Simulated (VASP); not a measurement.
These are vdW-DF2, VASP's PBE PAW potentials (set 64) (plane waves; VASP) values and carry that method's errors.

Input for VASP

### KPOINTS
```
k-points along high-symmetry lines
10
Line-mode
Reciprocal
  0.000000   0.000000   0.000000 ! GAMMA
  0.500000  -0.000000   0.000000 ! M

  0.500000  -0.000000   0.000000 ! M
  0.333333   0.333333   0.000000 ! K

  0.333333   0.333333   0.000000 ! K
  0.000000   0.000000   0.000000 ! GAMMA

  0.000000   0.000000   0.000000 ! GAMMA
  0.000000   0.000000   0.500000 ! A

  0.000000   0.000000   0.500000 ! A
  0.500000  -0.000000   0.500000 ! L

  0.500000  -0.000000   0.500000 ! L
  0.333333   0.333333   0.500000 ! H

  0.333333   0.333333   0.500000 ! H
  0.000000   0.000000   0.500000 ! A

  0.500000  -0.000000   0.500000 ! L
  0.500000  -0.000000   0.000000 ! M

  0.333333   0.333333   0.500000 ! H
  0.333333   0.333333   0.000000 ! K
```

**POSCAR**
```
TiS2
1
    1.7600317646    -3.0484648464    -0.0000000000
    1.7600317646     3.0484648464     0.0000000000
    0.0000000000     0.0000000000     5.9301896941
Ti S
1 2
Direct
  0.0000000000   0.0000000000   0.0000000000
  0.3333330000   0.6666670000   0.2386474559
  0.6666670000   0.3333330000   0.7613525441
```

**INCAR**
```
AGGAC = 0.0
ALGO = Normal
EDIFF = 1E-7
ENCUT = 520
GGA = ML
ICHARG = 11
ISMEAR = 0
LASPH = .True.
LCHARG = .False.
LMAXMIX = 4
LORBIT = 11
LREAL = .False.
LUSE_VDW = .True.
LWAVE = .False.
NELM = 100
PREC = Accurate
SIGMA = 0.05
SYSTEM = TiS2
ZAB_VDW = -1.8867
```

POTCAR, in this order: Ti_sv S (PBE.64 set). Program: vasp_std. Read from the step before: CHGCAR.

The resulting files:

### OSZICAR
```
       N       E                     dE             d eps       ncg     rms          rms(c)
DAV:   1     0.202804459324E+03    0.20280E+03   -0.12249E+04  2880   0.149E+03
DAV:   2     0.483797068282E+01   -0.19797E+03   -0.19614E+03  3416   0.372E+02
DAV:   3    -0.119750787002E+02   -0.16813E+02   -0.16435E+02  4728   0.101E+02
DAV:   4    -0.125106845523E+02   -0.53561E+00   -0.52599E+00  3568   0.175E+01
DAV:   5    -0.125367835344E+02   -0.26099E-01   -0.26097E-01  4488   0.312E+00
DAV:   6    -0.125371113743E+02   -0.32784E-03   -0.32784E-03  3632   0.341E-01
DAV:   7    -0.125371218350E+02   -0.10461E-04   -0.10461E-04  4568   0.495E-02
DAV:   8    -0.125371219814E+02   -0.14639E-06   -0.14676E-06  3728   0.546E-03
DAV:   9    -0.125371219865E+02   -0.51214E-08   -0.44259E-08  3240   0.902E-04
   1 F= -.12537122E+02 E0= -.12537095E+02  d E =-.544272E-04
```

OUTCAR:
```
 val. band max:        4.1455315806   @ k =   0.0000   0.0000   0.0000

 cond. band min:       4.3490992757   @ k =   0.5000   0.0000   0.5000



 k-point     1 :       0.0000    0.0000    0.0000
  band No.  band energies     occupation
      1     -53.7850      2.00000
      2     -29.9660      2.00000
      3     -29.9421      2.00000
      4     -29.9421      2.00000
      5      -9.0232      2.00000
      6      -7.6561      2.00000
      7      -0.4055      2.00000
      8       1.5089      2.00000
      9       1.5089      2.00000
     10       4.0660      2.00000
     11       4.1455      1.99737
     12       4.1455      1.99737
     13       4.6254      0.00000
     14       4.6254      0.00000
     15       5.1585      0.00000
     16       7.4013      0.00000

 k-point     2 :       0.0556    0.0000    0.0000
  band No.  band energies     occupation
      1     -53.7847      2.00000
      2     -29.9656      2.00000
      3     -29.9446      2.00000
      4     -29.9427      2.00000
      5      -8.9926      2.00000
      6      -7.6503      2.00000
      7      -0.3655      2.00000
      8       1.4546      2.00000
      9       1.5210      2.00000
     10       3.8341      2.00000
     11       3.9644      2.00000
     12       4.0810      2.00000
     13       4.7374      0.00000
     14       4.7960      0.00000
     15       5.2026      0.00000
     16       7.3174      0.00000

 k-point     3 :       0.1111    0.0000    0.0000
  band No.  band energies     occupation
      1     -53.7841      2.00000
      2     -29.9642      2.00000
      3     -29.9519      2.00000
      4     -29.9444      2.00000
      5      -8.9027      2.00000
      6      -7.6340      2.00000
      7      -0.2475      2.00000
      8       1.3142      2.00000
      9       1.5545      2.00000
     10       3.2393      2.00000
     11       3.6660      2.00000
     12       4.0827      2.00000
     13       4.7980      0.00000
     14       5.0589      0.00000
...
```

The density is held fixed in this step, so its total energy and stress have no physical meaning.

The compound is TiS2 in the 1T layered structure. It was relaxed first, which changed the volume by +11 %.
